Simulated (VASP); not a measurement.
VASP runs on ZnS (space group P6_3mc) share one base input (PBEsol GGA, plane waves, VASP's PBE PAW potentials (set 64)) and change the settings named in each case.

POSCAR:
```
ZnS
1
    3.8582800000     0.0000000000     0.0000000000
   -1.9291400000     3.3413680000     0.0000000000
    0.0000000000     0.0000000000    25.2170320000
Zn S
8 8
Direct
  0.3333330000   0.6666670000   0.7499100000
  0.6666670000   0.3333330000   0.2499100000
  0.3333330000   0.6666670000   0.1247900000
  0.6666670000   0.3333330000   0.6247900000
  0.0000000000   0.0000000000   0.0000400000
  0.0000000000   0.0000000000   0.5000400000
  0.6666670000   0.3333330000   0.8753200000
  0.3333330000   0.6666670000   0.3753200000
  0.0000000000   0.0000000000   0.5937100000
  0.0000000000   0.0000000000   0.0937100000
  0.6666670000   0.3333330000   0.9689900000
  0.3333330000   0.6666670000   0.4689900000
  0.3333330000   0.6666670000   0.2185000000
  0.6666670000   0.3333330000   0.7185000000
  0.6666670000   0.3333330000   0.3439300000
  0.3333330000   0.6666670000   0.8439300000
```

### KPOINTS
```
Automatic mesh
0
Gamma
5 5 1
0 0 0
```

### INCAR
```
ALGO=Normal
EDIFF=1E-6
ENCUT=300
GGA=PS
ISIF=2
ISMEAR=0
LASPH=T
LCHARG=F
LMAXMIX=4
LREAL=Auto
LWAVE=F
NELM=100
PREC=Accurate
SIGMA=0.01
SYSTEM=ZnS
```

POTCAR, in this order: Zn S (PBE.64 set). Program: vasp_std.

```json
[
 {"change": "base run", "E(σ→0) (eV/atom)": "-3.7760", "pressure (GPa)": "-3.88", "−TS (eV)": "0.0000"},
 {"change": "EDIFF = 1E-09, ENCUT = 420, KPOINTS 7×7×2 Γ-centred mesh", "E(σ→0) (eV/atom)": "-3.7806", "pressure (GPa)": "-3.91", "−TS (eV)": "0.0000"},
 {"change": "EDIFF = 1E-03, ENCUT = 150, ISMEAR = -1, SIGMA = 0.136, KPOINTS 8×8×8 Γ-centred mesh", "E(σ→0) (eV/atom)": "-0.3261", "pressure (GPa)": "-230.74", "−TS (eV)": "-0.0004"},
 {"change": "ENCUT = 210, SIGMA = 0.2, KPOINTS 8×8×8 Γ-centred mesh", "E(σ→0) (eV/atom)": "-3.6650", "pressure (GPa)": "-28.23", "−TS (eV)": "0.0000"},
 {"change": "EDIFF = 1E-04, ENCUT = 180, KPOINTS 1×1×1 Γ-centred mesh", "E(σ→0) (eV/atom)": "-0.2137", "pressure (GPa)": "-51.05", "−TS (eV)": "0.0000"},
 {"change": "ENCUT = 240, KPOINTS 6×6×6 Γ-centred mesh shifted by (0.5, 0.5, 0.5)", "E(σ→0) (eV/atom)": "-3.7552", "pressure (GPa)": "-10.73", "−TS (eV)": "0.0000"},
 {"change": "ENCUT = 180, GGA removed, KPOINTS 3×3×3 Γ-centred mesh, POTCAR Zn S (LDA.64 set)", "E(σ→0) (eV/atom)": "-3.3597", "pressure (GPa)": "-82.90", "−TS (eV)": "0.0000"}
]
```
 Energies of different potentials or functionals have different zeros.  The runs at 150 to 240 eV have too low a cutoff: their large negative pressures are mostly Pulay stress, not a property of ZnS, and their energies are not converged. The 1×1×1 mesh is also far too coarse for this cell. Between 300 and 420 eV the pressure hardly moves.

Left out are runs that ran out of time, are held back, or changed the cell or the kind of run, fixed moments of cells without a moment, rows past the twelfth, gaps on odd meshes, pressures of charged cells and columns that move by less than the noise.

The structure comes from a computed database's ZnS entry; how it stands against other phases isn't given here. The cell was not relaxed at this level, its lattice was scaled by up to 2.5 %.
